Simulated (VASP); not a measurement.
# FeSb: structure and properties in VASP, part 3 of 13

Aim: relax FeSb, then compute properties on the relaxed cell. The start is a cell from a database of measured crystal structures.

VASP 6.6.1, plane waves and PAW; the level of theory is named at each step.

Still holding for the runs below: The k-mesh is coarse for a metal. A U on the itinerant d states of such a compound is hard to justify; it moves the bands at the Fermi level and favours large moments.

So far, largest spin moment in the PAW sphere (μB): step 2 (magnetic order: ferromagnetic) 3.21; step 3 (magnetic order: antiferromagnetic within the cell) 2.97.

The database entry behind the starting cell differs from later determinations by our own check (0.1 to 0.3 % short, probably kX units), so it need not match the best structure at ambient conditions.

## 4. Magnetic order: antiferromagnetic, q = (0, 0, 1/2)

Level of this step: PBEsol, DFT+U (Fe d 5 eV), spin-polarised from an antiferromagnetic start; plane waves and PAW (Fe, Sb) (VASP).

System of this step: FeSb. Symmetry: P6_3/mmc, No. 194, hexagonal system. The conventional cell has a = 4.060 Å, b = 4.060 Å, c = 5.130 Å, α = 90.00°, β = 90.00°, γ = 120.00°. Fe has 2 Fe at 2.56 Å and 6 Sb at 2.67 Å nearest. Nearest to Sb lie 6 Fe at 2.67 Å. Farther neighbours are not listed.

Next, a pattern with opposite moments, which needs a doubled cell; q is given in the reciprocal vectors of the primitive cell.

INCAR

```
SYSTEM = FeSb
PREC = Accurate
ENCUT = 400
EDIFF = 1E-06
NELM = 100
ISMEAR = 0
SIGMA = 0.05
LREAL = .FALSE.
ALGO = Normal
GGA = PS
NBANDS = 38
ISPIN = 2
MAGMOM = 3 -3 3 -3 0 0 0 0
LDAU = .TRUE.
LDAUTYPE = 2
LDAUL = 2 -1
LDAUU = 5 0
LDAUJ = 0 0
LDAUPRINT = 1
LASPH = .TRUE.
LMAXMIX = 4
LORBIT = 11
LWAVE = .FALSE.
LCHARG = .FALSE.
KPAR = 8
ISIF = 2
```

POSCAR

```
FeSb
1.0
    4.0600000000      0.0000000000      0.0000000000
   -2.0300000000      3.5160631394      0.0000000000
    0.0000000000      0.0000000000     10.2600000000
Fe Sb
4 4
Direct
    0.0000000000      0.0000000000      0.0000000000
    0.0000000000      0.0000000000      0.5000000000
    0.0000000000      0.0000000000      0.2500000000
    0.0000000000      0.0000000000      0.7500000000
    0.3333333333      0.6666666667      0.1250000000
    0.3333333333      0.6666666667      0.6250000000
    0.6666666667      0.3333333333      0.3750000000
    0.6666666667      0.3333333333      0.8750000000
```

KPOINTS

```
Automatic mesh
0
Gamma
6 6 3
0 0 0
```

Potentials, in the order of the species: Fe and Sb (PBE family, release 64).

Launch:

```bash
> mpirun -np 8 vasp_std
```

The program printed:

```text
[banner, memory and clock lines left out]
running    8 mpi-ranks, on    1 nodes
 distrk:  each k-point on    1 cores,    8 groups
 distr:  one band on    1 cores,    1 groups

 POSCAR found type information on POSCAR FeSb
 POSCAR found :  2 types and       8 ions
 [... a notice as in an earlier step ...]

 [... a notice as in an earlier step ...]

 LDA part: xc-table for (Slater+PW92), standard interpolation
 POSCAR, INCAR and KPOINTS ok, starting setup
 FFT: planning ... GRIDC
 FFT: planning ... GRID_SOFT
 FFT: planning ... GRID
 WAVECAR not read
 entering main loop
       N       E                     dE             d eps       ncg     rms          rms(c)
DAV:   1     0.346747854339E+03    0.34675E+03   -0.16965E+04  2128   0.108E+03
DAV:   2    -0.110882300838E+02   -0.35784E+03   -0.34530E+03  2128   0.294E+02
DAV:   3    -0.393441413809E+02   -0.28256E+02   -0.26507E+02  2598   0.104E+02
DAV:   4    -0.405282468543E+02   -0.11841E+01   -0.11631E+01  2658   0.197E+01
DAV:   5    -0.405758034517E+02   -0.47557E-01   -0.47520E-01  3012   0.414E+00    0.261E+01
DAV:   6    -0.409322168101E+02   -0.35641E+00   -0.63538E+01  2684   0.131E+02    0.306E+01
DAV:   7    -0.377173577548E+02    0.32149E+01   -0.21944E+01  2520   0.688E+01    0.957E+00
DAV:   8    -0.383199346399E+02   -0.60258E+00   -0.30704E+00  3088   0.146E+01    0.564E+00
DAV:   9    -0.386847205357E+02   -0.36479E+00   -0.12152E+00  3178   0.990E+00    0.214E+00
DAV:  10    -0.388461370642E+02   -0.16142E+00   -0.18309E-01  2994   0.410E+00    0.133E+00
DAV:  11    -0.389208242396E+02   -0.74687E-01   -0.12441E-01  2790   0.394E+00    0.653E-01
DAV:  12    -0.389536514195E+02   -0.32827E-01   -0.54045E-02  3066   0.206E+00    0.510E-01
DAV:  13    -0.389743050335E+02   -0.20654E-01   -0.36125E-02  3164   0.163E+00    0.536E-01
DAV:  14    -0.389775614974E+02   -0.32565E-02   -0.50064E-03  2674   0.527E-01    0.536E-01
DAV:  15    -0.389803875323E+02   -0.28260E-02   -0.12413E-03  3270   0.366E-01    0.472E-01
DAV:  16    -0.389901763748E+02   -0.97888E-02   -0.27007E-02  3320   0.192E+00    0.239E-01
DAV:  17    -0.389920656472E+02   -0.18893E-02   -0.58416E-03  2794   0.560E-01    0.951E-02
DAV:  18    -0.389927805816E+02   -0.71493E-03   -0.20816E-03  3336   0.401E-01    0.670E-02
DAV:  19    -0.389928472228E+02   -0.66641E-04   -0.97147E-04  3064   0.219E-01    0.677E-02
DAV:  20    -0.389928930705E+02   -0.45848E-04   -0.15680E-04  2858   0.161E-01    0.368E-02
DAV:  21    -0.389929014473E+02   -0.83768E-05   -0.30744E-05  2880   0.483E-02    0.190E-02
DAV:  22    -0.389929034436E+02   -0.19963E-05   -0.77301E-06  2346   0.196E-02    0.832E-03
DAV:  23    -0.389929034270E+02    0.16617E-07   -0.41006E-06  2176   0.254E-02
   1 F= -.38992903E+02 E0= -.38987021E+02  d E =-.117650E-01  mag=     0.0000
```

Elapsed: 24 s, on 8 MPI ranks of Intel Xeon 6975P-C (Granite Rapids), shared host; peak memory 2.4 GiB; 2.6 min of CPU time.

OUTCAR, selected parts (step 4):

```text
  LATTYP: Found a hexagonal cell.
 ALAT       =     4.0600000000
 C/A-ratio  =     2.5270935961

 Found     14 irreducible k-points:

   k-points           NKPTS =     14   k-points in BZ     NKDIM =     14   number of bands    NBANDS=     38

   dimension x,y,z NGX =    28 NGY =   28 NGZ =   70
   dimension x,y,z NGXF=    56 NGYF=   56 NGZF=  140

   ENCUT  =  400.0 eV  29.40 Ry    5.42 a.u.   6.62  6.62 16.73*2*pi/ulx,y,z

   NELECT =      52.0000    total number of electrons

atom =   1  type =  1  l = 2

 onsite density matrix

spin component  1

  0.9381  0.0000 -0.0000  0.0043  0.0000
  0.0000  0.9388  0.0000 -0.0000  0.0043
 -0.0000  0.0000  0.9260 -0.0000  0.0000
  0.0043 -0.0000 -0.0000  0.9388  0.0000
  0.0000  0.0043  0.0000  0.0000  0.9381

spin component  2

  0.2350 -0.0000 -0.0000 -0.1494 -0.0000
 -0.0000  0.1560 -0.0000  0.0000 -0.1494
 -0.0000 -0.0000  0.8709  0.0000  0.0000
 -0.1494  0.0000  0.0000  0.1560 -0.0000
 -0.0000 -0.1494  0.0000 -0.0000  0.2350

 occupancies and eigenvectors

  o =  0.0410  v =  0.0000  0.0000  0.0000  0.0000  0.0000 -0.6101 -0.0000  0.0000 -0.7923 -0.0000      0.0000  0.0000  0.0000  0.0000  0.0000  0.0000  0.0000  0.0000  0.0000  0.0000
  o =  0.0410  v =  0.0000  0.0000  0.0000  0.0000  0.0000 -0.0000  0.7923 -0.0000 -0.0000  0.6101      0.0000  0.0000  0.0000  0.0000  0.0000  0.0000  0.0000  0.0000  0.0000  0.0000
  o =  0.3501  v =  0.0000  0.0000  0.0000  0.0000  0.0000 -0.7923 -0.0000 -0.0000  0.6101  0.0000      0.0000  0.0000  0.0000  0.0000  0.0000  0.0000  0.0000  0.0000  0.0000  0.0000
  o =  0.3501  v =  0.0000  0.0000  0.0000  0.0000  0.0000 -0.0000  0.6101  0.0000  0.0000 -0.7923      0.0000  0.0000  0.0000  0.0000  0.0000  0.0000  0.0000  0.0000  0.0000  0.0000
  o =  0.8709  v =  0.0000  0.0000  0.0000  0.0000  0.0000  0.0000  0.0000 -1.0000  0.0000 -0.0000      0.0000  0.0000  0.0000  0.0000  0.0000  0.0000  0.0000  0.0000  0.0000  0.0000
  o =  0.9260  v = -0.0000 -0.0000 -1.0000 -0.0000  0.0000  0.0000  0.0000  0.0000  0.0000  0.0000      0.0000  0.0000  0.0000  0.0000  0.0000  0.0000  0.0000  0.0000  0.0000  0.0000
  o =  0.9342  v = -0.7355  0.0000 -0.0000  0.6775 -0.0000  0.0000  0.0000  0.0000  0.0000  0.0000      0.0000  0.0000  0.0000  0.0000  0.0000  0.0000  0.0000  0.0000  0.0000  0.0000
  o =  0.9342  v = -0.0000 -0.6775  0.0000  0.0000  0.7355  0.0000  0.0000  0.0000  0.0000  0.0000      0.0000  0.0000  0.0000  0.0000  0.0000  0.0000  0.0000  0.0000  0.0000  0.0000
  o =  0.9428  v = -0.6775 -0.0000 -0.0000 -0.7355 -0.0000  0.0000  0.0000  0.0000  0.0000  0.0000      0.0000  0.0000  0.0000  0.0000  0.0000  0.0000  0.0000  0.0000  0.0000  0.0000
  o =  0.9428  v = -0.0000  0.7355  0.0000 -0.0000  0.6775  0.0000  0.0000  0.0000  0.0000  0.0000      0.0000  0.0000  0.0000  0.0000  0.0000  0.0000  0.0000  0.0000  0.0000  0.0000

atom =   2  type =  1  l = 2

 onsite density matrix

spin component  1

spin component  2

 occupancies and eigenvectors

  o =  0.0410  v = -0.6101  0.0000 -0.0000 -0.7923  0.0000  0.0000  0.0000  0.0000  0.0000  0.0000      0.0000  0.0000  0.0000  0.0000  0.0000  0.0000  0.0000  0.0000  0.0000  0.0000
  o =  0.0410  v =  0.0000  0.7923 -0.0000  0.0000  0.6101  0.0000  0.0000  0.0000  0.0000  0.0000      0.0000  0.0000  0.0000  0.0000  0.0000  0.0000  0.0000  0.0000  0.0000  0.0000
  o =  0.3501  v = -0.7923 -0.0000 -0.0000  0.6101  0.0000  0.0000  0.0000  0.0000  0.0000  0.0000      0.0000  0.0000  0.0000  0.0000  0.0000  0.0000  0.0000  0.0000  0.0000  0.0000
  o =  0.3501  v = -0.0000  0.6101  0.0000  0.0000 -0.7923  0.0000  0.0000  0.0000  0.0000  0.0000      0.0000  0.0000  0.0000  0.0000  0.0000  0.0000  0.0000  0.0000  0.0000  0.0000
  o =  0.8709  v = -0.0000  0.0000 -1.0000 -0.0000 -0.0000  0.0000  0.0000  0.0000  0.0000  0.0000      0.0000  0.0000  0.0000  0.0000  0.0000  0.0000  0.0000  0.0000  0.0000  0.0000
  o =  0.9260  v =  0.0000  0.0000  0.0000  0.0000  0.0000  0.0000  0.0000  1.0000 -0.0000 -0.0000      0.0000  0.0000  0.0000  0.0000  0.0000  0.0000  0.0000  0.0000  0.0000  0.0000
  o =  0.9342  v =  0.0000  0.0000  0.0000  0.0000  0.0000 -0.7355 -0.0000  0.0000  0.6775  0.0000      0.0000  0.0000  0.0000  0.0000  0.0000  0.0000  0.0000  0.0000  0.0000  0.0000
  o =  0.9342  v =  0.0000  0.0000  0.0000  0.0000  0.0000  0.0000 -0.6775  0.0000 -0.0000  0.7355      0.0000  0.0000  0.0000  0.0000  0.0000  0.0000  0.0000  0.0000  0.0000  0.0000
  o =  0.9428  v =  0.0000  0.0000  0.0000  0.0000  0.0000 -0.6775  0.0000  0.0000 -0.7355  0.0000      0.0000  0.0000  0.0000  0.0000  0.0000  0.0000  0.0000  0.0000  0.0000  0.0000
  o =  0.9428  v =  0.0000  0.0000  0.0000  0.0000  0.0000 -0.0000 -0.7355 -0.0000 -0.0000 -0.6775      0.0000  0.0000  0.0000  0.0000  0.0000  0.0000  0.0000  0.0000  0.0000  0.0000

atom =   3  type =  1  l = 2

 onsite density matrix

spin component  1

  0.9381 -0.0000 -0.0000 -0.0043  0.0000
 -0.0000  0.9388 -0.0000 -0.0000 -0.0043
 -0.0000 -0.0000  0.9260 -0.0000  0.0000
 -0.0043 -0.0000 -0.0000  0.9388 -0.0000
  0.0000 -0.0043  0.0000 -0.0000  0.9381

spin component  2

  0.2350  0.0000 -0.0000  0.1494 -0.0000
  0.0000  0.1560  0.0000  0.0000  0.1494
 -0.0000  0.0000  0.8709  0.0000  0.0000
  0.1494  0.0000  0.0000  0.1560  0.0000
 -0.0000  0.1494  0.0000  0.0000  0.2350

 occupancies and eigenvectors

[...]
o =  0.3501  v =  0.7923 -0.0000  0.0000  0.6101 -0.0000  0.0000  0.0000  0.0000  0.0000  0.0000      0.0000  0.0000  0.0000  0.0000  0.0000  0.0000  0.0000  0.0000  0.0000  0.0000
  o =  0.3501  v =  0.0000  0.6101 -0.0000  0.0000  0.7923  0.0000  0.0000  0.0000  0.0000  0.0000      0.0000  0.0000  0.0000  0.0000  0.0000  0.0000  0.0000  0.0000  0.0000  0.0000
  o =  0.8709  v = -0.0000  0.0000  1.0000  0.0000  0.0000  0.0000  0.0000  0.0000  0.0000  0.0000      0.0000  0.0000  0.0000  0.0000  0.0000  0.0000  0.0000  0.0000  0.0000  0.0000
  o =  0.9260  v =  0.0000  0.0000  0.0000  0.0000  0.0000  0.0000 -0.0000  1.0000 -0.0000 -0.0000      0.0000  0.0000  0.0000  0.0000  0.0000  0.0000  0.0000  0.0000  0.0000  0.0000
  o =  0.9342  v =  0.0000  0.0000  0.0000  0.0000  0.0000 -0.7355 -0.0000 -0.0000 -0.6775  0.0000      0.0000  0.0000  0.0000  0.0000  0.0000  0.0000  0.0000  0.0000  0.0000  0.0000
  o =  0.9342  v =  0.0000  0.0000  0.0000  0.0000  0.0000  0.0000 -0.6775 -0.0000 -0.0000 -0.7355      0.0000  0.0000  0.0000  0.0000  0.0000  0.0000  0.0000  0.0000  0.0000  0.0000
  o =  0.9428  v =  0.0000  0.0000  0.0000  0.0000  0.0000  0.6775 -0.0000 -0.0000 -0.7355  0.0000      0.0000  0.0000  0.0000  0.0000  0.0000  0.0000  0.0000  0.0000  0.0000  0.0000
  o =  0.9428  v =  0.0000  0.0000  0.0000  0.0000  0.0000  0.0000 -0.7355  0.0000  0.0000  0.6775      0.0000  0.0000  0.0000  0.0000  0.0000  0.0000  0.0000  0.0000  0.0000  0.0000

 E-fermi :   8.5311

 spin component 1
 k-point     1 :       0.0000    0.0000    0.0000
  band No.  band energies     occupation
    ...
     19       7.2165      1.00000
     20       7.2165      1.00000
     21       7.6960      1.00000
     22       8.3338      1.00000
     23       8.5169      0.65596
     24       8.5811      0.07873
     25       8.5811      0.07873
     26       9.1717      0.00000
     27       9.1717      0.00000
     28       9.8567      0.00000
    ...

 k-point     2 :       0.1667    0.0000    0.0000
  band No.  band energies     occupation
    ...
     20       6.4130      1.00000
     21       7.1621      1.00000
     22       7.4111      1.00000
     23       7.7174      1.00000
     24       7.9656      1.00000
     25       8.8216      0.00000
     26       8.9505      0.00000
     27       9.1289      0.00000
     28       9.3230      0.00000
     29       9.7008      0.00000
    ...

 k-point     3 :       0.3333    0.0000    0.0000
  band No.  band energies     occupation
    ...
     22       6.5367      1.00000
     23       6.9147      1.00000
     24       6.9851      1.00000
     25       7.7849      1.00000
     26       8.4643      0.97049
     27       8.6788      0.00001
     28       9.2107      0.00000
     29       9.3212      0.00000
     30       9.4074      0.00000
     31      10.1051      0.00000
    ...

 k-point     4 :       0.5000    0.0000    0.0000
  band No.  band energies     occupation
    ...
     22       5.6942      1.00000
     23       6.0033      1.00000
     24       6.8651      1.00000
     25       7.4384      1.00000
     26       7.9567      1.00000
     27       8.5327      0.48126
     28       9.0113      0.00000
     29       9.1032      0.00000
     30       9.2240      0.00000
     31       9.9213      0.00000
    ...

  Total        9.6212865      9.6212865     10.1571002      0.0000000      0.0000000      0.0000000
  in kB      105.2479560    105.2479560    111.1092611      0.0000000      0.0000000      0.0000000
  external PRESSURE =     107.2017244 kB  Pullay stress =       0.0000000 kB

  energy-cutoff  :      400.00
  volume of cell :      146.46
      direct lattice vectors                 reciprocal lattice vectors
     4.060000000  0.000000000  0.000000000     0.246305419  0.142204500  0.000000000
    -2.030000000  3.516063139  0.000000000     0.000000000  0.284409000  0.000000000
     0.000000000  0.000000000 10.260000000     0.000000000  0.000000000  0.097465887

 POSITION                                       TOTAL-FORCE (eV/Angst)
 -----------------------------------------------------------------------------------
      0.00000      0.00000      0.00000         0.000000      0.000000     -0.080831
      0.00000      0.00000      5.13000         0.000000     -0.000000     -0.080831
      0.00000      0.00000      2.56500         0.000000      0.000000      0.080831
      0.00000      0.00000      7.69500         0.000000      0.000000      0.080831
     -0.00000      2.34404      1.28250        -0.000000      0.000000      0.000000
     -0.00000      2.34404      6.41250        -0.000000      0.000000      0.000000
      2.03000      1.17202      3.84750         0.000000     -0.000000      0.000000
      2.03000      1.17202      8.97750        -0.000000     -0.000000      0.000000
 -----------------------------------------------------------------------------------
    total drift:                               -0.000000      0.000000      0.000000

  FREE ENERGIE OF THE ION-ELECTRON SYSTEM (eV)
  ---------------------------------------------------
  free  energy   TOTEN  =       -38.9929034270 eV

  energy  without entropy=      -38.9811384031  energy(sigma->0) =      -38.98702092

 total charge
# of ion       s       p       d       tot
------------------------------------------
    1        0.416   0.475   6.306   7.198
    2        0.416   0.475   6.306   7.198
    3        0.416   0.475   6.306   7.198
    4        0.416   0.475   6.306   7.198
    5        1.161   1.303   0.057   2.521
    6        1.161   1.303   0.057   2.521
    7        1.135   1.342   0.055   2.532
    8        1.135   1.342   0.055   2.532
--------------------------------------------------
tot          6.258   7.192  25.447  38.897

 magnetization (x)
# of ion       s       p       d       tot
------------------------------------------
    1        0.029   0.039   3.022   3.090
    2       -0.029  -0.039  -3.022  -3.090
    3        0.029   0.039   3.022   3.090
    4       -0.029  -0.039  -3.022  -3.090
    5        0.031  -0.145   0.001  -0.113
    6       -0.031   0.145  -0.001   0.113
    7        0.000   0.000   0.000   0.000
    8        0.000   0.000   0.000   0.000
--------------------------------------------------
tot          0.000   0.000  -0.000  -0.000

[... 2 parts as in an earlier step ...]

[... 6 further parts left out ...]
```

At this level the cell is under a pressure of 10.7 GPa, so at these settings it is away from equilibrium.

Numbers from this step:

```yaml
scf_cycles: 23
electrons: 52
bands: 38
irreducible_k_points: 14
symmetry_operations: 12
free_energy_toten: -38.99 eV
energy_at_zero_smearing: -38.99 eV
fermi_energy: 8.531 eV
pressure: 10.72 GPa
```

Spin moment in the PAW sphere by atom:

```csv
atom,spin moment in the PAW sphere (μB)
Fe1,3.09
Fe2,-3.09
Fe3,3.09
Fe4,-3.09
Sb5,-0.11
Sb6,0.11
Sb7,0.00
Sb8,0.00
```

Force by atom:

```csv
atom,x (eV/Å),y (eV/Å),z (eV/Å),size
Fe1,0.0000,0.0000,-0.0808,0.0808
Fe2,0.0000,0.0000,-0.0808,0.0808
Fe3,0.0000,0.0000,0.0808,0.0808
Fe4,0.0000,0.0000,0.0808,0.0808
Sb5,0.0000,0.0000,0.0000,0.0000
Sb6,0.0000,0.0000,0.0000,0.0000
Sb7,0.0000,0.0000,0.0000,0.0000
Sb8,0.0000,0.0000,0.0000,0.0000
```

The energy lies +20.7 meV an atom from the first pattern. The run ends antiferromagnetic with a largest moment of 3.09 μB, and the mesh shows no gap.

(Continued in part 4 of 13.)

[Lines on the potential files, build, host, timing and source positions are cut from VASP's logs without a mark.]

[Logs are printed without paths, hosts, clocks, repeated set-up lines and the standing remarks that a program may print on its own settings, such as how far it seeks lower states.]

[Hosts, paths, dates, database ids (printed as entryN), source tags and the programs' standing remarks are cut or masked in the printed files.]

[A measured line is paired with the nearest computed mode of its activity, which favours agreement.]

[In band tables of VASP the shares of atoms and orbitals are scaled to a sum of 1 inside the atoms' spheres.]
